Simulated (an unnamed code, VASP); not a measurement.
NbAg3 in VASP and in the unnamed code

```
Ag Nb
1.0
     0.00000    4.21964    0.00000
     4.21964    0.00000    0.00000
     2.10982    2.10982   -3.94870
Ag Nb
3 1
Cartesian
  2.1098 4.2196 -1.9744
  4.2196 2.1098 -1.9744
  2.1098 2.1098 0.0000
  0.0000 0.0000 0.0000
```

The cell was built by a generator and needn't be a form met in nature.

Alike in both runs: functional r2SCAN; k mesh 5 × 5 × 5; no spin polarisation; Hubbard terms Nb d U = 2.89 eV.

The unnamed code relaxed the structure, and its values are those at the end. VASP's run is a single point on that final structure, the one shown.

|  | VASP | unnamed code |
| --- | --- | --- |
| version | VASP 6.6.1 | unnamed code |
| potentials or method | VASP PAW PBE potentials, release 64 (Ag, Nb_sv) | PAW plane waves |
| plane-wave cutoff (eV) | 520 | 500 |
| occupations | fermi-dirac, width 0.1 eV | fermi-dirac |
| valence electrons in the cell | 46 | 70 |

VASP gave:

| Quantity | Value |
| --- | --- |
| gap on the k mesh at the Fermi level (eV) | none |
| pressure (GPa) | -0.9 |

Question: What did the unnamed code give for the same quantities?

Answer: gap on the k mesh at the Fermi level (eV): none; pressure (GPa): 0.0.

The programs project onto different local orbitals, so the same U acts differently. A gap of «none» marks a metal or a gap that the smearing closes. The two sets of potentials don't hold the same shells in valence. The unnamed code warned: «filled_band_counts_differ_across_k_points».

Caveats: the PAW data sets were made with another functional, which shifts forces and pressure a little (VASP); U without spin polarisation on a metal has little footing; the U is typed as a test and isn't derived for this compound.

Time and hardware:

|  | VASP | unnamed code |
| --- | --- | --- |
| wall time | not given | 25 s |
| run on | 1 core | 1 thread |
| processor | AMD EPYC 7R43 (Zen 3) | AMD EPYC 9R45 (Zen 5) |
| launch command | `mpirun -np 1 vasp_std > vasp.out` | `dft run input.yaml --threads 1 --pin off --max-ram 2560MiB --backend cpu --events-out ev --progress --plain --runs-dir out` |

Each run was timed once on a host shared with other jobs, which can slow it. The unnamed code's time covers its whole relaxation, of 6 steps. The unnamed code was a development build. These times show the scale of the cost.
